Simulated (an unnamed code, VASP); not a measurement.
# Two plane-wave programs on TeP2

```
Te P
1.0
     4.22080    0.00000    0.00000
    -2.11040    3.65532    0.00000
     0.00000    0.00000    4.54885
Te P
1 2
Direct
  0.00000 0.00000 0.00000
  0.33333 0.66667 0.50000
  0.66667 0.33333 0.50000
```

Change from the starting cell: species swapped into the TbSi2 type (P6/mmm, No. 191).

Alike in both runs: task relaxation of cell and atoms; functional PBE; k mesh 6 × 6 × 4; occupations gaussian, width 0.1 eV; no spin polarisation.

|  | VASP | unnamed code |
| --- | --- | --- |
| version | VASP 6.6.1 | unnamed code |
| potentials or method | VASP PAW PBE potentials, release 64 (Te, P) | scalar-relativistic, plane waves, PAW |
| plane-wave cutoff (eV) | 600 | 420 |
| valence electrons in the cell | 16 | 26 |

```tsv
	VASP	unnamed code	unnamed code less VASP
gap on the k mesh at the Fermi level, each at its own relaxed structure (eV)	none	none	-
relaxed volume (Å³/atom)	20.35	20.40	+0.044
relaxed cell length with the largest relative difference (Å)	4.099	4.120	+0.0213
energy change over the relaxation (meV/atom)	-69	-68	+1.8
```

A gap of «none» marks a metal or a gap that the smearing closes. The two sets of potentials don't hold the same shells in valence.

The runs have no spin-orbit coupling, so splittings on Te are missing.

Time and hardware:

|  | VASP | unnamed code |
| --- | --- | --- |
| wall time | not given | 7.7 s |
| run on | 1 core | 1 thread |
| processor | AMD EPYC 9R45 (Zen 5) | Arm Neoverse V2 |
| launch command | `mpirun -np 1 vasp_std > vasp.out` | `dft run input.yaml --threads 1 --pin off --max-ram 2048MiB --backend cpu --events-out ev --progress --plain --runs-dir out` |

Each run was timed once on a host shared with other jobs, which can slow it. The unnamed code's time covers its whole relaxation, of 5 steps. The unnamed code was a development build.
